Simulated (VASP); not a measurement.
# Cd2H3Cl (P-3m1) in VASP: single point with PBE

Aim: the single point of Cd2H3Cl with PBE.

All numbers are computed with VASP 6.6.1; they aren't measurements. Logs are shortened: lines on timing, memory, paths and dates and some standing lists are left out, and cuts for length are marked.

### Step 1. The crystal as given

Symmetry: P-3m1, No. 164, trigonal system. The conventional cell has a = 3.469 Å, b = 3.469 Å, c = 7.936 Å, α = 90.00°, β = 90.00°, γ = 120.00°. Cd (site symmetry 3m) has 3 H at 2.00 Å as nearest neighbours. Cl (site symmetry -3m) is surrounded by 6 Cd at 3.00 Å and 6 H at 3.01 Å. H (site symmetry 3m) has 3 Cd at 2.00 Å as nearest neighbours. Around H (site symmetry -3m) lie 6 H at 2.64 Å and 6 Cd at 2.65 Å.

The cell comes from a database or a generator and needn't be the stable form of this composition.

### Step 2. Single point, PBE

INCAR reads:

```
SYSTEM = Cd2H3Cl
PREC = Accurate
ENCUT = 520
EDIFF = 1E-6
ISMEAR = -1
SIGMA = 0.03
LREAL = .FALSE.
LASPH = .TRUE.
NELM = 100
ALGO = Normal
ISIF = 2
LWAVE = .FALSE.
LCHARG = .FALSE.
GGA = PE
NBANDS = 26
```

KPOINTS reads:

```
regular mesh
0
G
  10 10 4
  0 0 0
```

POSCAR reads:

```
Cd2H3Cl
1.0
    3.4687070096      0.0000000000      0.0000000000
   -1.7343535048      3.0039883886      0.0000000000
    0.0000000000      0.0000000000      7.9363156250
Cd Cl H
2 1 3
Direct
    0.3333333333      0.6666666667      0.2818647000
    0.6666666667      0.3333333333      0.7181353000
    0.0000000000      0.0000000000      0.0000000000
    0.3333333333      0.6666666667      0.7171702794
    0.6666666667      0.3333333333      0.2828297206
    0.0000000000      0.0000000000      0.5000000000
```

Potentials or basis: VASP PAW PBE potentials, release 64 (Cd, Cl, H).

On the command line:

```bash
cat potpaw_PBE.64/Cd/POTCAR potpaw_PBE.64/Cl/POTCAR potpaw_PBE.64/H/POTCAR > POTCAR
mpirun -np 1 vasp_std > vasp.out
```

OUTCAR:

```text
SYSTEM = Cd2H3Cl
   PREC = Accurate
   ENCUT = 520
   EDIFF = 1E-6
   ISMEAR = -1
   LREAL = .FALSE.
   LASPH = .TRUE.
   NELM = 100
   ISIF = 2
   GGA = PE

 ion  position               nearest neighbor table
   1  0.333  0.667  0.282-   5 2.00   5 2.00   5 2.00   3 3.00   3 3.00   3 3.00
   2  0.667  0.333  0.718-   4 2.00   4 2.00   4 2.00   3 3.00   3 3.00   3 3.00
   3  0.000  0.000  0.000-   1 3.00   2 3.00   2 3.00   1 3.00   2 3.00   1 3.00
   4  0.333  0.667  0.717-   2 2.00   2 2.00   2 2.00
   5  0.667  0.333  0.283-   1 2.00   1 2.00   1 2.00
   6  0.000  0.000  0.500-

  LATTYP: Found a hexagonal cell.
 ALAT       =     3.4687070096
 C/A-ratio  =     2.2879752032

  Lattice vectors:

 A1 = (   3.4687070096,   0.0000000000,   0.0000000000)
 A2 = (  -1.7343535048,   3.0039883886,   0.0000000000)
 A3 = (   0.0000000000,   0.0000000000,   7.9363156250)

Analysis of symmetry for initial positions (statically):
=====================================================================
 Subroutine PRICEL returns:
 Original cell was already a primitive cell.

 Routine SETGRP: Setting up the symmetry group for a
 hexagonal supercell.

 Subroutine GETGRP returns: Found 12 space group operations
 (whereof 12 operations were pure point group operations)
 out of a pool of 24 trial point group operations.

The static configuration has the point symmetry D_3d.

Analysis of symmetry for dynamics (positions and initial velocities):
=====================================================================
 Subroutine PRICEL returns:
 Original cell was already a primitive cell.

 Routine SETGRP: Setting up the symmetry group for a
 hexagonal supercell.

 Subroutine GETGRP returns: Found 12 space group operations
 (whereof 12 operations were pure point group operations)
 out of a pool of 24 trial point group operations.

The dynamic configuration has the point symmetry D_3d.

 Subroutine INISYM returns: Found 12 space group operations
 (whereof 12 operations are pure point group operations),
 and found     1 'primitive' translations

----------------------------------------------------------------------------------------

                                     Primitive cell

  volume of cell :      82.6961

  direct lattice vectors                    reciprocal lattice vectors
     3.468707010  0.000000000  0.000000000     0.288291861  0.166445384  0.000000000
    -1.734353505  3.003988389  0.000000000     0.000000000  0.332890767  0.000000000
     0.000000000  0.000000000  7.936315625     0.000000000  0.000000000  0.126003053

  length of vectors
     3.468707010  3.468707010  7.936315625     0.332890767  0.332890767  0.126003053

  position of ions in fractional coordinates (direct lattice)
     0.333333333  0.666666667  0.281864700
     0.666666667  0.333333333  0.718135300
     0.000000000  0.000000000  0.000000000
     0.333333333  0.666666667  0.717170279
     0.666666667  0.333333333  0.282829721
     0.000000000  0.000000000  0.500000000

  ion indices of the primitive-cell ions
   primitive index   ion index
                 1           1
                 2           2
                 3           3
                 4           4
                 5           5
                 6           6

----------------------------------------------------------------------------------------

 KPOINTS: regular mesh

Automatic generation of k-mesh.
 Grid dimensions read from file:
 generate k-points for:   10   10    4

 Generating k-lattice:

  Cartesian coordinates                     Fractional coordinates (reciprocal lattice)
     0.028829186  0.016644538  0.000000000     0.100000000 -0.000000000  0.000000000
     0.000000000  0.033289077  0.000000000     0.000000000  0.100000000  0.000000000
     0.000000000  0.000000000  0.031500763     0.000000000  0.000000000  0.250000000

  Length of vectors
     0.033289077  0.033289077  0.031500763

  Shift w.r.t. Gamma in fractional coordinates (k-lattice)
     0.000000000  0.000000000  0.000000000

 Subroutine IBZKPT returns following result:
 ===========================================

 Found     50 irreducible k-points:

 Following reciprocal coordinates:
            Coordinates               Weight
  0.000000  0.000000  0.000000      1.000000
  0.100000 -0.000000  0.000000      6.000000
  0.200000 -0.000000  0.000000      6.000000
  0.300000 -0.000000  0.000000      6.000000
  0.400000 -0.000000  0.000000      6.000000
  0.500000  0.000000  0.000000      3.000000
[... 16 lines left out ...]
  0.000000  0.400000  0.250000      6.000000
  0.500000  0.000000  0.250000      6.000000
 [... further k-points ...]
   k-points           NKPTS =     50   k-points in BZ     NKDIM =     50   number of bands    NBANDS=     26
   number of dos      NEDOS =    301   number of ions     NIONS =      6
   total plane-waves  NPLWV =  47040
   dimension x,y,z NGX =    28 NGY =   28 NGZ =   60
   dimension x,y,z NGXF=    56 NGYF=   56 NGZF=  120
   ions per type =               2   1   3
   NGX,Y,Z   is equivalent  to a cutoff of  13.42, 13.42, 12.57 a.u.
   NGXF,Y,Z  is equivalent  to a cutoff of  26.84, 26.84, 25.14 a.u.
 SYSTEM =  Cd2H3Cl
   PREC   = accura    normal or accurate (medium, high low for compatibility)
   ISTART =      0    job   : 0-new  1-cont  2-samecut
   ICHARG =      2    charge: 1-file 2-atom 10-const
   ISPIN  =      1    spin polarized calculation?
   LNONCOLLINEAR =      F non collinear calculations
   LSORBIT =      F    spin-orbit coupling
   LASPH  =      T    aspherical Exc in radial PAW
   ENCUT  =  520.0 eV  38.22 Ry    6.18 a.u.   6.45  6.45 14.76*2*pi/ulx,y,z
   NELM   =    100;   NELMIN=  2; NELMDL= -5     # of ELM steps
   EDIFF  = 0.1E-05   stopping-criterion for ELM
   LREAL  =      F    real-space projection
   EDIFFG = 0.1E-04   stopping-criterion for IOM
   NSW    =      0    number of steps for IOM
   IBRION =     -1    ionic relax: 0-MD 1-quasi-New 2-CG
   NFREE  =      0    steps in history (QN), initial steepest desc. (CG)
   ISIF   =      2    stress and relaxation
   ISYM   =      2    0-nonsym 1-usesym 2-fastsym
   POTIM  = 0.5000    time-step for ionic-motion
   TEBEG  =    0.0;   TEEND  =   0.0 temperature during run
   PSTRESS=    0.0 pullay stress
   NELECT =      34.0000    total number of electrons
   NUPDOWN=      -1.0000    fix difference up-down
   EMIN   =  10.00;   EMAX   =-10.00  energy-range for DOS
   EFERMI =   0.00;   METHOD = LEGACY
   ISMEAR =    -1;   SIGMA  =   0.03  broadening in eV -4-tet -1-fermi 0-gaus
   EFERMI_NEDOS =   21; number of points for ismear=-14 and -15
   IALGO  =     38    algorithm
   IMIX   =      4    mixing-type and parameters
     AMIX     =   0.40;   BMIX     =  1.00
     AMIX_MAG =   1.60;   BMIX_MAG =  1.00
  volume/ion in A,a.u.               =      13.78        93.01
  Fermi-wavevector in a.u.,A,eV,Ry     =   1.217324  2.300409 20.162172  1.481878
  Thomas-Fermi vector in A             =   2.352648
   LORBIT       =      0    0 simple, 1 ext, 2 COOP (PROOUT), +10 PAW based schemes
   GGA     = PE    functional components
   LHFCALC =     F    Hartree Fock is set to
   AEXX    =    0.0000 exact exchange contribution
   IVDW    =     0    specifies the selected vdW correction
   LEPSILON=     F    determine dielectric tensor
   LRPA    =     F    only Hartree local field effects (RPA)
 non-spin polarized calculation
  energy-cutoff  :      520.00
  volume of cell :       82.70
 maximum number of plane-waves:      2256
 NGX is ok and might be reduce to    28
   NGX = 13   NGY = 13   NGZ = 29

 number of electron      34.0000005 magnetization

 Free energy of the ion-electron system (eV)
  ---------------------------------------------------
  ext. energy  EPLUGINS =         0.00000000
  ---------------------------------------------------
  free energy    TOTEN  =       -12.09329549 eV

  energy without entropy =      -12.09141440  energy(sigma->0) =      -12.09235495

 E-fermi :   1.6518     XC(G=0):  -9.8889

 val. band max:        1.5878889824   @ k =   0.1000   0.1000   0.5000
 cond. band min:       1.6575632109   @ k =   0.1000  -0.0000   0.5000
 fundamental gap:      0.0696742285
 Fermi energy:         1.6517615037

 k-point     1 :       0.0000    0.0000    0.0000
  band No.  band energies     occupation
      1     -13.4596      2.00000
      2      -7.6233      2.00000
      3      -7.5494      2.00000
      4      -6.9182      2.00000
      5      -6.9182      2.00000
      6      -6.9070      2.00000
[... 18 lines left out ...]
     25      12.8659      0.00000
     26      12.8659      0.00000

 k-point     2 :       0.1000   -0.0000    0.0000
  band No.  band energies     occupation
      1     -13.4050      2.00000
      2      -7.5568      2.00000
      3      -7.4876      2.00000
      4      -6.9342      2.00000
      5      -6.9190      2.00000
      6      -6.8787      2.00000
[... 18 lines left out ...]
     25      11.8813      0.00000
     26      12.4311      0.00000

 k-point     3 :       0.2000   -0.0000    0.0000
  band No.  band energies     occupation
      1     -13.2568      2.00000
      2      -7.4468      2.00000
      3      -7.3963      2.00000
      4      -6.9189      2.00000
      5      -6.8941      2.00000
      6      -6.7731      2.00000
[... 18 lines left out ...]
     25      11.0728      0.00000
     26      11.4938      0.00000

 k-point     4 :       0.3000   -0.0000    0.0000
  band No.  band energies     occupation
      1     -13.0621      2.00000
      2      -7.4477      2.00000
      3      -7.4246      2.00000
      4      -6.8197      2.00000
      5      -6.8163      2.00000
      6      -6.7879      2.00000
[... 18 lines left out ...]
     25      10.4080      0.00000
     26      11.0364      0.00000
[... 496 lines left out ...]
      1     -12.8935      2.00000
      2      -7.5157      2.00000
      3      -7.4879      2.00000
      4      -6.9569      2.00000
      5      -6.7750      2.00000
      6      -6.6659      2.00000
[... 18 lines left out ...]
     25       9.8206      0.00000
     26      11.3015      0.00000

 k-point    23 :       0.0000    0.4000    0.2500
  band No.  band energies     occupation
      1     -12.8937      2.00000
      2      -7.5167      2.00000
      3      -7.4842      2.00000
      4      -6.9392      2.00000
      5      -6.7800      2.00000
      6      -6.6725      2.00000
[... 18 lines left out ...]
     25      10.0425      0.00000
     26      10.8446      0.00000

 k-point    24 :       0.5000    0.0000    0.2500
  band No.  band energies     occupation
      1     -12.8264      2.00000
      2      -7.5467      2.00000
      3      -7.5153      2.00000
      4      -6.9795      2.00000
      5      -6.7889      2.00000
      6      -6.6709      2.00000
[... 18 lines left out ...]
     25       9.7371      0.00000
     26      10.8637      0.00000

 [... further k-points ...]
[... 5 lines left out ...]
  --------------------------------------------------------------------------------------
  -------------------------------------------------------------------------------------
  Total        0.1327851      0.1327851      0.0984772      0.0000000      0.0000000      0.0000000
  in kB        2.5726177      2.5726177      1.9079264      0.0000000      0.0000000      0.0000000
  external PRESSURE =       2.3510539 kB  Pullay stress =       0.0000000 kB

 VOLUME and BASIS-vectors are now :
 -----------------------------------------------------------------------------
  energy-cutoff  :      520.00
  volume of cell :       82.70
      direct lattice vectors                 reciprocal lattice vectors
     3.468707010  0.000000000  0.000000000     0.288291861  0.166445384  0.000000000
    -1.734353505  3.003988389  0.000000000     0.000000000  0.332890767  0.000000000
     0.000000000  0.000000000  7.936315625     0.000000000  0.000000000  0.126003053

 POSITION                                       TOTAL-FORCE (eV/Angst)
 -----------------------------------------------------------------------------------
     -0.00000      2.00266      2.23697         0.000000      0.000000      0.009683
      1.73435      1.00133      5.69935        -0.000000     -0.000000     -0.009683
      0.00000      0.00000      0.00000         0.000000      0.000000      0.000000
     -0.00000      2.00266      5.69169         0.000000     -0.000000      0.008020
      1.73435      1.00133      2.24463        -0.000000      0.000000     -0.008020
      0.00000      0.00000      3.96816         0.000000      0.000000      0.000000
 -----------------------------------------------------------------------------------
    total drift:                                0.000000      0.000000     -0.000000

  FREE ENERGIE OF THE ION-ELECTRON SYSTEM (eV)
  ---------------------------------------------------
  free  energy   TOTEN  =       -12.0932954906 eV

  energy  without entropy=      -12.0914144034  energy(sigma->0) =      -12.09235495
```

Run time: 88 s. Hardware: 1 thread of Intel Xeon 6975P-C (Granite Rapids), shared host; peak memory 0.25 GiB.

What came out:

```yaml
Free_energy: -12.0933 eV
Pressure: 0.2 GPa
Largest_force: 0.010 eV/Å
Band_gap_on_the_k_mesh: none (metal or under the smearing width)
```

Forces on the atoms (eV/Å):
```
Cd   0.000  0.000  0.010
Cd   0.000  0.000 -0.010
Cl   0.000  0.000  0.000
H    0.000  0.000  0.008
H    0.000  0.000 -0.008
H    0.000  0.000  0.000
```
